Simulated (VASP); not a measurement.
Method: PBE GGA, VASP's PBE PAW potentials (set 64) (plane waves; VASP 6.6.1).

VASP ran on this input.

**KPOINTS**
```
Automatic mesh
0
Gamma
14 14 14
0 0 0
```

POSCAR:
```
Pd
1.0
  0.0000000000   1.9509360000   1.9695580000
  1.9617100000   0.0000000000   1.9695580000
  1.9617100000   1.9509360000   0.0000000000
Pd
1
Direct
  0.0000000000   0.0000000000   0.0000000000
```

**INCAR**
```
! general
SYSTEM  = Pd
PREC    = Single
ENCUT   = 400
LREAL   = .False.
LASPH   = .True.

! electronic loop
EDIFF   = 1E-6
NELM    = 100
ALGO    = Normal
LMAXMIX = 4

! smearing
ISMEAR  = 1
SIGMA   = 0.1

! functional
GGA     = PE

! ions
ISIF    = 2

! output
LWAVE   = .False.
LCHARG  = .False.
```

POTCAR, in this order: Pd (PBE.64 set). Program: vasp_std.

The run wrote:

### OSZICAR
```
       N       E                     dE             d eps       ncg     rms          rms(c)
DAV:   1     0.308860501355E+02    0.30886E+02   -0.45029E+03  7912   0.823E+02
DAV:   2    -0.518755082247E+01   -0.36074E+02   -0.34928E+02  8109   0.171E+02
DAV:   3    -0.548571227543E+01   -0.29816E+00   -0.29702E+00  8794   0.179E+01
DAV:   4    -0.548724669885E+01   -0.15344E-02   -0.15343E-02  8767   0.121E+00
DAV:   5    -0.548726624645E+01   -0.19548E-04   -0.19547E-04  8733   0.117E-01    0.729E+00
DAV:   6    -0.521699647028E+01    0.27027E+00   -0.12634E+00  7886   0.106E+01    0.359E+00
DAV:   7    -0.520782617721E+01    0.91703E-02   -0.39318E-03  8353   0.607E-01    0.195E+00
DAV:   8    -0.520415608917E+01    0.36701E-02   -0.10165E-03  8108   0.260E-01    0.379E-02
DAV:   9    -0.520416113766E+01   -0.50485E-05   -0.92008E-06  9867   0.316E-02    0.131E-02
DAV:  10    -0.520416434838E+01   -0.32107E-05   -0.14614E-06  8389   0.131E-02    0.303E-03
DAV:  11    -0.520416412450E+01    0.22388E-06   -0.24905E-08  4158   0.169E-03
   1 F= -.52041641E+01 E0= -.52035821E+01  d E =-.174614E-02
```

### OUTCAR
```
------------------------ aborting loop because EDIFF is reached ----------------------------------------
  FORCE on cell =-STRESS in cart. coord.  units (eV):
  Direction    XX          YY          ZZ          XY          YZ          ZX
  --------------------------------------------------------------------------------------
  Total        0.2147590      0.2344282      0.1994594      0.0000000      0.0000000      0.0000000
  in kB       22.8236676     24.9140204     21.1976876      0.0000000      0.0000000      0.0000000
  external PRESSURE =      22.9784585 kB  Pullay stress =       0.0000000 kB
  volume of cell :       15.08
      direct lattice vectors                 reciprocal lattice vectors
     0.000000000  1.950936000  1.969558000    -0.254879671  0.256287239  0.253864065
     1.961710000  0.000000000  1.969558000     0.254879671 -0.256287239  0.253864065
     1.961710000  1.950936000  0.000000000     0.254879671  0.256287239 -0.253864065
 POSITION                                       TOTAL-FORCE (eV/Angst)
 -----------------------------------------------------------------------------------
      0.00000      0.00000      0.00000         0.000000      0.000000      0.000000
 -----------------------------------------------------------------------------------
    total drift:                               -0.000000     -0.000000     -0.000000
  FREE ENERGIE OF THE ION-ELECTRON SYSTEM (eV)
  ---------------------------------------------------
  free  energy   TOTEN  =        -5.2041641245 eV

  energy  without entropy=       -5.2024179828  energy(sigma->0) =       -5.20358208
```
(Selected blocks of OUTCAR.)

OUTCAR:
```
 val. band max:        9.4171652393   @ k =   0.4286  -0.0000   0.2143

 cond. band min:       9.4191696848   @ k =   0.5000  -0.0000   0.0714


 Fermi energy:         9.4183535284

 k-point     1 :       0.0000    0.0000    0.0000
  band No.  band energies     occupation
      1       2.4470      2.00000
      2       6.6405      2.00000
      3       6.6778      2.00000
      4       6.7282      2.00000
      5       8.1982      2.00000
      6       8.2748      2.00000
      7      26.6003      0.00000
      8      31.1505      0.00000
      9      31.2424      0.00000

 k-point     2 :       0.0714   -0.0000   -0.0000
  band No.  band energies     occupation
      1       2.6284      2.00000
      2       6.6115      2.00000
      3       6.7220      2.00000
      4       6.7740      2.00000
      5       8.1715      2.00000
      6       8.2447      2.00000
      7      26.7794      0.00000
      8      30.0845      0.00000
      9      31.4040      0.00000

 k-point     3 :       0.1429   -0.0000   -0.0000
  band No.  band energies     occupation
      1       3.1373      2.00000
      2       6.4864      2.00000
      3       6.8602      2.00000
      4       6.9139      2.00000
      5       8.1390      2.00000
      6       8.1991      2.00000
      7      26.9211      0.00000
      8      28.1563      0.00000
      9      31.9644      0.00000

 k-point     4 :       0.2143   -0.0000   -0.0000
  band No.  band energies     occupation
      1       3.8195      2.00000
      2       6.4836      2.00000
      3       6.9466      2.00000
      4       7.0090      2.00000
      5       8.2387      2.00000
      6       8.2737      2.00000
      7      25.0444      0.00000
      8      27.7553      0.00000
      9      32.6753      0.00000

 k-point     5 :       0.2857   -0.0000    0.0000
  band No.  band energies     occupation
      1       4.2995      2.00000
      2       6.8849      2.00000
      3       6.9549      2.00000
...
```

The compound is Pd in the fcc structure. The cell was not relaxed at this level, and it is slightly strained from cubic to face-centred orthorhombic (Fmmm). The run is one of a series of settings (PREC = Single against the base run), some of them coarse on purpose.
